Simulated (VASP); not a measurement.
**What goes wrong when Nickel is relaxed with a bad input**

Some relaxations of Nickel get a fault in the input on purpose. Which of them show, and how? The starting structure is a measured crystal structure from the Crystallography Open Database. The first relaxation on each setting starts from this cell expanded by 3 % in volume.

Program: VASP 6.6.1. Level of theory: Kohn-Sham DFT with plane waves and PAW; PBEsol. Results are calculated unless marked as measured.

**1. The starting structure**

The structure is cubic, space group Fm-3m (No. 225). The conventional cell has a = 3.524 Å, b = 3.524 Å, c = 3.524 Å, α = 90.00°, β = 90.00°, γ = 90.00°. Nearest to Ni lie 12 Ni at 2.49 Å.

As a file:

```
Ni
1.0
     0.00000    1.76200    1.76200
     1.76200    0.00000    1.76200
     1.76200    1.76200    0.00000
Ni
1
Direct
  0.00000 0.00000 0.00000
```

**2. Reference relaxation**

This run starts from the cell of an earlier relaxation, which isn't shown; the restart sets up the plane waves anew.

Contents of INCAR:

```
SYSTEM = Ni
PREC = Accurate
ENCUT = 450
EDIFF = 1E-06
NELM = 100
ISMEAR = 1
SIGMA = 0.15
LREAL = .FALSE.
ALGO = Normal
GGA = PS
NBANDS = 11
ISPIN = 2
MAGMOM = 1
LMAXMIX = 4
LORBIT = 11
LWAVE = .FALSE.
LCHARG = .FALSE.
KPAR = 4
IBRION = 2
NSW = 50
ISIF = 3
EDIFFG = -0.006
```

Contents of POSCAR:

```
Ni
1.0
    0.0000000000      1.7316594277      1.7316594277
    1.7316594277      0.0000000000      1.7316594277
    1.7316594277      1.7316594277      0.0000000000
Ni
1
Direct
    0.0000000000      0.0000000000      0.0000000000
```

Contents of KPOINTS:

```
Automatic mesh
0
Gamma
22 22 22
0 0 0
```

Potentials, in the order of the species: Ni (PBE family, release 64).

Launch:

```sh
> mpirun -np 4 vasp_std
```

Output:

```text
[banner, memory and clock lines left out]
running    4 mpi-ranks, on    1 nodes
 distrk:  each k-point on    1 cores,    4 groups
 distr:  one band on    1 cores,    1 groups

 POSCAR found type information on POSCAR Ni
 POSCAR found :  1 types and       1 ions
|                                                                             |
|               ----> ADVICE to this user running VASP <----                  |
|                                                                             |
|     You enforced a specific xc type in the INCAR file but a different       |
|     [... a line on the potential file left out ...]
|     I HOPE YOU KNOW WHAT YOU ARE DOING!                                     |
|                                                                             |

 LDA part: xc-table for (Slater+PW92), standard interpolation
 POSCAR, INCAR and KPOINTS ok, starting setup
 FFT: planning ... GRIDC
 FFT: planning ... GRID_SOFT
 FFT: planning ... GRID
 WAVECAR not read
 entering main loop
       N       E                     dE             d eps       ncg     rms          rms(c)
DAV:   1     0.255473451050E+02    0.25547E+02   -0.42427E+03 15136   0.106E+03
DAV:   2    -0.651760948093E+01   -0.32065E+02   -0.30192E+02 14984   0.163E+02
DAV:   3    -0.733771461014E+01   -0.82011E+00   -0.81278E+00 16239   0.303E+01
DAV:   4    -0.734424201706E+01   -0.65274E-02   -0.65260E-02 16111   0.237E+00
DAV:   5    -0.734437456304E+01   -0.13255E-03   -0.13254E-03 16421   0.323E-01    0.111E+01
DAV:   6    -0.649059089140E+01    0.85378E+00   -0.16482E+01 17307   0.585E+01    0.591E+00
DAV:   7    -0.615547935194E+01    0.33511E+00   -0.26671E+00 17285   0.218E+01    0.201E+00
DAV:   8    -0.613743667799E+01    0.18043E-01   -0.21296E-02 20702   0.141E+00    0.990E-01
DAV:   9    -0.613432095535E+01    0.31157E-02   -0.21152E-03 21536   0.365E-01    0.283E-01
DAV:  10    -0.613365963419E+01    0.66132E-03   -0.42741E-04 21718   0.140E-01    0.523E-02
DAV:  11    -0.613360613867E+01    0.53496E-04   -0.59467E-05 18322   0.636E-02    0.309E-02
DAV:  12    -0.613360784044E+01   -0.17018E-05   -0.19529E-06 10279   0.118E-02    0.104E-02
DAV:  13    -0.613360792844E+01   -0.88009E-07   -0.35819E-07  7897   0.683E-03
   1 F= -.61336079E+01 E0= -.61336003E+01  d E =-.613361E+01  mag=     0.6379
 curvature:   0.00 expect dE= 0.000E+00 dE for cont linesearch  0.000E+00
 trial: gam= 0.00000 g(F)=  0.199E-62 g(S)=  0.672E-04 ort = 0.000E+00 (trialstep = 0.100E+01)
 search vector abs. value=  0.672E-04
 bond charge predicted
       N       E                     dE             d eps       ncg     rms          rms(c)
DAV:   1    -0.613531989290E+01   -0.17121E-02   -0.24622E-02 17168   0.237E+00    0.351E-01
DAV:   2    -0.613412584624E+01    0.11940E-02   -0.23266E-02 17591   0.203E+00    0.183E-01
DAV:   3    -0.613363013818E+01    0.49571E-03   -0.33656E-03 17246   0.811E-01    0.558E-02
DAV:   4    -0.613359705797E+01    0.33080E-04   -0.20820E-05 16372   0.347E-02    0.320E-02
DAV:   5    -0.613359120590E+01    0.58521E-05   -0.99749E-06 19011   0.206E-02    0.570E-03
DAV:   6    -0.613359119012E+01    0.15782E-07   -0.26819E-07  7732   0.391E-03
   2 F= -.61335912E+01 E0= -.61335791E+01  d E =0.167383E-04  mag=     0.6372
 trial-energy change:    0.000017  1 .order    0.000015   -0.000067    0.000097
 step:   0.4107(harm=  0.4107)  dis= 0.00000  next Energy=    -6.133622 (dE=-0.138E-04)
 bond charge predicted
       N       E                     dE             d eps       ncg     rms          rms(c)
DAV:   1    -0.613422336828E+01   -0.63216E-03   -0.85322E-03 17117   0.140E+00    0.207E-01
DAV:   2    -0.613380501174E+01    0.41836E-03   -0.81559E-03 17576   0.119E+00    0.108E-01
DAV:   3    -0.613363195928E+01    0.17305E-03   -0.11798E-03 17213   0.481E-01    0.332E-02
DAV:   4    -0.613362007533E+01    0.11884E-04   -0.75095E-06 16344   0.210E-02    0.190E-02
DAV:   5    -0.613361805037E+01    0.20250E-05   -0.33135E-06 11276   0.122E-02    0.342E-03
DAV:   6    -0.613361829085E+01   -0.24048E-06   -0.22401E-07  7441   0.425E-03
   3 F= -.61336183E+01 E0= -.61336093E+01  d E =-.103624E-04  mag=     0.6375
 curvature:  -0.21 expect dE=-0.978E-07 dE for cont linesearch -0.978E-07
 trial: gam= 0.00000 g(F)=  0.142E-62 g(S)=  0.476E-06 ort =-0.566E-05 (trialstep = 0.882E+00)
 search vector abs. value=  0.476E-06
 reached required accuracy - stopping structural energy minimisation
```

The job ended after 13 s (4 MPI ranks of Intel Xeon 6975P-C (Granite Rapids), shared host; peak memory 0.61 GiB).

Lines that name or quote the potential files are left out of all logs, and their timing lines are given in words.

From OUTCAR (step 2):

```text
ion  position               nearest neighbor table
   1  0.000  0.000  0.000-

  LATTYP: Found a face centered cubic cell.
 ALAT       =     3.4633188554

 Subroutine GETGRP returns: Found 48 space group operations
 (whereof 48 operations were pure point group operations)

The static configuration has the point symmetry O_h .

 Found    328 irreducible k-points:

   k-points           NKPTS =    328   k-points in BZ     NKDIM =    328   number of bands    NBANDS=     11

   dimension x,y,z NGX =    18 NGY =   18 NGZ =   18
   dimension x,y,z NGXF=    36 NGYF=   36 NGZF=   36

   ENCUT  =  450.0 eV  33.07 Ry    5.75 a.u.   4.24  4.24  4.24*2*pi/ulx,y,z

   NELECT =      10.0000    total number of electrons

 k-points in reciprocal lattice and weights: Automatic mesh
   0.00000000  0.00000000  0.00000000       0.000
   0.04545455  0.00000000  0.00000000       0.001
   0.09090909  0.00000000  0.00000000       0.001
   0.13636364  0.00000000  0.00000000       0.001
   0.18181818  0.00000000  0.00000000       0.001
   0.22727273  0.00000000  0.00000000       0.001
   0.27272727  0.00000000  0.00000000       0.001
   0.31818182  0.00000000  0.00000000       0.001
   0.36363636  0.00000000  0.00000000       0.001
[...]
-0.27272727  0.45454545  0.22727273       0.002
  -0.27272727  0.50000000  0.22727273       0.001

 average (electrostatic) potential at core
       1 -81.2831

 E-fermi :   9.8856

 spin component 1
 k-point     1 :       0.0000    0.0000    0.0000
  band No.  band energies     occupation
    ...
      2       7.3220      1.00000
      3       7.3220      1.00000
      4       7.3220      1.00000
      5       8.5641      1.00000
      6       8.5641      1.00000
      7      33.9832      0.00000
      8      38.1970      0.00000
      9      38.1970      0.00000
     10      38.1970      0.00000
     11      41.2809      0.00000

 k-point     2 :       0.0455    0.0000    0.0000
  band No.  band energies     occupation
    ...
      2       7.2988      1.00000
      3       7.3416      1.00000
      4       7.3416      1.00000
      5       8.5553      1.00000
      6       8.5553      1.00000
      7      33.7694      0.00000
      8      36.9671      0.00000
      9      37.9977      0.00000
     10      37.9977      0.00000
     11      41.5719      0.00000

 k-point     3 :       0.0909    0.0000    0.0000
  band No.  band energies     occupation
    ...
      2       7.2341      1.00000
      3       7.3960      1.00000
      4       7.3960      1.00000
      5       8.5340      1.00000
      6       8.5340      1.00000
      7      32.7123      0.00000
      8      35.5841      0.00000
      9      37.5581      0.00000
     10      37.5581      0.00000
     11      42.2485      0.00000

 k-point     4 :       0.1364    0.0000    0.0000
  band No.  band energies     occupation
    ...
      2       7.1412      1.00000
      3       7.4696      1.00000
      4       7.4696      1.00000
      5       8.5148      1.00000
      6       8.5148      1.00000
      7      30.6496      0.00000
      8      35.0418      0.00000
      9      37.0726      0.00000
     10      37.0726      0.00000
     11      42.3447      0.00000

 k-point     5 :       0.1818    0.0000    0.0000
  band No.  band energies     occupation
    ...
      2       7.0429      1.00000
      3       7.5355      1.00000
      4       7.5355      1.00000
      5       8.5234      1.00000
      6       8.5234      1.00000
      7      28.2880      0.00000
      8      34.7170      0.00000
      9      36.6252      0.00000
     10      36.6252      0.00000
     11      42.3724      0.00000

 k-point     6 :       0.2273    0.0000    0.0000
  band No.  band energies     occupation
    ...
      2       6.9749      1.00000
      3       7.5639      1.00000
      4       7.5639      1.00000
      5       8.5863      1.00000
      6       8.5863      1.00000
      7      25.9181      0.00000
      8      34.3460      0.00000
      9      36.2431      0.00000
     10      36.2431      0.00000
     11      42.2452      0.00000

  Total        0.0018137      0.0018137      0.0018137     -0.0000000      0.0000000      0.0000000
  in kB        0.2801663      0.2801663      0.2801663     -0.0000000      0.0000000      0.0000000
  external PRESSURE =       0.2801663 kB  Pullay stress =       0.0000000 kB

  energy-cutoff  :      450.00
  volume of cell :       10.37
      direct lattice vectors                 reciprocal lattice vectors
     0.000000000  1.730919929  1.730919929    -0.288863737  0.288863737  0.288863737
     1.730919929 -0.000000000  1.730919929     0.288863737 -0.288863737  0.288863737
     1.730919929  1.730919929  0.000000000     0.288863737  0.288863737 -0.288863737

 POSITION                                       TOTAL-FORCE (eV/Angst)
 -----------------------------------------------------------------------------------
      0.00000      0.00000      0.00000         0.000000     -0.000000     -0.000000
 -----------------------------------------------------------------------------------
    total drift:                                0.000000     -0.000000     -0.000000

  FREE ENERGIE OF THE ION-ELECTRON SYSTEM (eV)
  ---------------------------------------------------
  free  energy   TOTEN  =        -6.1336182909 eV

  energy  without entropy=       -6.1335914149  energy(sigma->0) =       -6.13360933

 reached required accuracy - stopping structural energy minimisation

 total charge
# of ion       s       p       d       tot
------------------------------------------
    1        0.522   0.548   8.333   9.402

 magnetization (x)
# of ion       s       p       d       tot
------------------------------------------
    1       -0.006  -0.024   0.672   0.643

[... 6 further parts left out ...]
```

The cell holds one magnetic atom, so no antiferromagnetic order fits into it. The PAW data sets were made with PBE, which is usual practice but a small mismatch for other functionals. The run keeps the 48 symmetry operations of its start, so it cannot find a distortion of lower symmetry.

The reference relaxation ends at 10.372 Å³ an atom.

**3. Relaxation with a k mesh far too coarse**

A slip made on purpose: a k mesh far too coarse. Against step 2 the input has a 2×2×2 mesh (also changed: NELM, NCORE and KPAR).

INCAR, as its differences from that of step 2:

```diff
@@ -4,3 +4,3 @@
 EDIFF = 1E-06
-NELM = 100
+NELM = 60
 ISMEAR = 1
@@ -17,3 +17,3 @@
 LCHARG = .FALSE.
-KPAR = 4
+NCORE = 4
 IBRION = 2
```

Contents of POSCAR:

```
Ni
1.0
    0.0000000000      1.7794466792      1.7794466792
    1.7794466792      0.0000000000      1.7794466792
    1.7794466792      1.7794466792      0.0000000000
Ni
1
Direct
    0.0000000000      0.0000000000      0.0000000000
```

Contents of KPOINTS:

```
Automatic mesh
0
Gamma
2 2 2
0 0 0
```

Launch:

```sh
> mpirun -np 4 vasp_std
```

Output:

```text
[banner, memory and clock lines left out]
running    4 mpi-ranks, on    1 nodes
[...]
[... a notice as in an earlier step ...]

 LDA part: xc-table for (Slater+PW92), standard interpolation
 POSCAR, INCAR and KPOINTS ok, starting setup
[...]
entering main loop
       N       E                     dE             d eps       ncg     rms          rms(c)
DAV:   1     0.251733289287E+02    0.25173E+02   -0.43424E+03   140   0.108E+03
DAV:   2    -0.433663886775E+01   -0.29510E+02   -0.27454E+02   141   0.153E+02
DAV:   3    -0.511508434356E+01   -0.77845E+00   -0.77532E+00   188   0.283E+01
DAV:   4    -0.511721869457E+01   -0.21344E-02   -0.21341E-02   135   0.123E+00
[...]
DAV:  14    -0.387611114529E+01    0.62703E-05   -0.17985E-05   147   0.595E-02    0.133E-02
DAV:  15    -0.387610957519E+01    0.15701E-05   -0.99368E-06   126   0.447E-02    0.392E-03
DAV:  16    -0.387610983629E+01   -0.26110E-06   -0.53902E-06   124   0.329E-02
   1 F= -.38761098E+01 E0= -.38716598E+01  d E =-.387611E+01  mag=     1.2525
[... from here on, the cycles between the ionic steps are left out ...]
   2 F= -.38714008E+01 E0= -.38673949E+01  d E =0.470902E-02  mag=    -1.1951
   3 F= -.38927403E+01 E0= -.38900262E+01  d E =-.166305E-01  mag=    -1.2843
   4 F= -.38927595E+01 E0= -.38899730E+01  d E =-.166497E-01  mag=    -1.2841
   5 F= -.38927640E+01 E0= -.38900273E+01  d E =-.166541E-01  mag=    -1.2839
   6 F= -.38927361E+01 E0= -.38900408E+01  d E =0.278962E-04  mag=    -1.2840
 trial-energy change:    0.000028  1 .order   -0.000007   -0.000023    0.000008
 step:   0.6544(harm=  0.6544)  dis= 0.00000  next Energy=    -3.892773 (dE=-0.855E-05)
 reached required accuracy - stopping structural energy minimisation
```

The job ended after 2.2 s (4 MPI ranks; peak memory 0.39 GiB; 7.1 s of CPU time).

From OUTCAR (step 3):

```text
  Total        0.0048058      0.0048058      0.0048058     -0.0000000     -0.0000000      0.0000000
  in kB        0.6511913      0.6511913      0.6511913     -0.0000000     -0.0000000      0.0000000
  external PRESSURE =       0.6511913 kB  Pullay stress =       0.0000000 kB

 POSITION                                       TOTAL-FORCE (eV/Angst)
 -----------------------------------------------------------------------------------
      1.80820     -0.00000      1.80820        -0.000000     -0.000000     -0.000000
 -----------------------------------------------------------------------------------
    total drift:                                0.000000     -0.000000      0.000000

  FREE ENERGIE OF THE ION-ELECTRON SYSTEM (eV)
  ---------------------------------------------------
  free  energy   TOTEN  =        -3.8927360766 eV

  energy  without entropy=       -3.8846503357  energy(sigma->0) =       -3.89004083

 magnetization (x)
# of ion       s       p       d       tot
------------------------------------------
    1        0.022  -0.015  -1.290  -1.283

[... 1 part as in an earlier step ...]

[... 3 further parts left out ...]
[key lines of the parts left out:]
E-fermi :   8.0278
```

The log as kept lacks single lines of electronic cycles.

With a k mesh far too coarse the cell ends at 11.824 Å³ an atom, +14.00 % from the reference.

**4. Relaxation with a smearing far too wide**

A slip made on purpose: a smearing far too wide. Against step 2 the input has ISMEAR = 0 and SIGMA = 2 (also changed: NELM).

INCAR, as its differences from that of step 3:

```diff
@@ -5,4 +5,4 @@
 NELM = 60
-ISMEAR = 1
-SIGMA = 0.15
+ISMEAR = 0
+SIGMA = 2
 LREAL = .FALSE.
@@ -17,3 +17,3 @@
 LCHARG = .FALSE.
-NCORE = 4
+KPAR = 4
 IBRION = 2
```

POSCAR is that of step 3.

Contents of KPOINTS:

```
Automatic mesh
0
Gamma
22 22 22
0 0 0
```

Launch:

```sh
> mpirun -np 4 vasp_std
```

Output:

```text
[banner, memory and clock lines left out]
running    4 mpi-ranks, on    1 nodes
[...]
[... a notice as in an earlier step ...]

 LDA part: xc-table for (Slater+PW92), standard interpolation
 POSCAR, INCAR and KPOINTS ok, starting setup
[...]
entering main loop
       N       E                     dE             d eps       ncg     rms          rms(c)
DAV:   1     0.245245339550E+02    0.24525E+02   -0.42227E+03 15005   0.103E+03
DAV:   2    -0.783390689585E+01   -0.32358E+02   -0.30180E+02 15015   0.160E+02
DAV:   3    -0.863578479343E+01   -0.80188E+00   -0.79698E+00 16259   0.298E+01
DAV:   4    -0.864245012172E+01   -0.66653E-02   -0.66638E-02 16094   0.240E+00
[...]
DAV:  10    -0.742370141015E+01    0.67105E-03   -0.54450E-04 21915   0.168E-01    0.760E-02
DAV:  11    -0.742372925586E+01   -0.27846E-04   -0.97254E-05 18636   0.106E-01    0.282E-02
DAV:  12    -0.742372972717E+01   -0.47132E-06   -0.68357E-07 10802   0.103E-02
   1 F= -.74237297E+01 E0= -.63163908E+01  d E =-.742373E+01  mag=    -0.0002
[...]
DAV:   6    -0.742415221587E+01    0.25974E-05   -0.41211E-06 15469   0.276E-02    0.195E-03
DAV:   7    -0.742415228462E+01   -0.68748E-07   -0.65074E-08  7915   0.218E-03
   2 F= -.74241523E+01 E0= -.63347710E+01  d E =-.422557E-03  mag=     0.0000
 trial-energy change:   -0.000423  1 .order   -0.000472   -0.003568    0.002624
 step:   0.5645(harm=  0.5762)  dis= 0.00000  next Energy=    -7.424728 (dE=-0.998E-03)
[...]
N       E                     dE             d eps       ncg     rms          rms(c)
DAV:   1    -0.744262103440E+01   -0.18469E-01   -0.24416E-01 17009   0.764E+00    0.112E+00
DAV:   2    -0.743077121425E+01    0.11850E-01   -0.23353E-01 17390   0.655E+00    0.564E-01
DAV:   3    -0.742512245959E+01    0.56488E-02   -0.35848E-02 17033   0.272E+00    0.157E-01
DAV:   4    -0.742470907562E+01    0.41338E-03   -0.55936E-04 17352   0.166E-01    0.280E-02
DAV:   5    -0.742471152660E+01   -0.24510E-05   -0.45046E-06 15975   0.178E-02    0.176E-02
DAV:   6    -0.742471408613E+01   -0.25595E-05   -0.63422E-07  9631   0.122E-02    0.809E-04
DAV:   7    -0.742471405620E+01    0.29936E-07   -0.34220E-08  7501   0.176E-03
   3 F= -.74247141E+01 E0= -.63275104E+01  d E =-.984329E-03  mag=    -0.0000
[...]
reached required accuracy - stopping structural energy minimisation
```

Elapsed: 15 s, on 4 MPI ranks; peak memory 0.62 GiB.

OUTCAR, selected parts (step 4):

```text
  Total       -0.0016140     -0.0016140     -0.0016140     -0.0000000     -0.0000000      0.0000000
  in kB       -0.2324443     -0.2324443     -0.2324443     -0.0000000     -0.0000000      0.0000000
  external PRESSURE =      -0.2324443 kB  Pullay stress =       0.0000000 kB

 POSITION                                       TOTAL-FORCE (eV/Angst)
 -----------------------------------------------------------------------------------
      0.00000      0.00000      0.00000         0.000000      0.000000      0.000000
 -----------------------------------------------------------------------------------
    total drift:                                0.000000     -0.000000     -0.000000

  FREE ENERGIE OF THE ION-ELECTRON SYSTEM (eV)
  ---------------------------------------------------
  free  energy   TOTEN  =        -7.4247140562 eV

  energy  without entropy=       -5.2303066775  energy(sigma->0) =       -6.32751037

 magnetization (x)
# of ion       s       p       d       tot
------------------------------------------
    1       -0.000   0.000  -0.000  -0.000

[... 2 parts as in an earlier step ...]

[... 2 further parts left out ...]
[key lines of the parts left out:]
E-fermi :   9.4421
```

With a smearing far too wide the cell ends at 11.125 Å³ an atom, +7.26 % from the reference, with the moments of the reference lost.

(Part 1 of 2 ends here.)

[Lines on the potential files, build, host, timing and source positions are cut from VASP's logs without a mark.]

[Logs are printed without paths, hosts, clocks, repeated set-up lines and the standing remarks that a program may print on its own settings, such as how far it seeks lower states.]

[Hosts, paths, dates, database ids (printed as entryN), source tags and the programs' standing remarks are cut or masked in the printed files.]
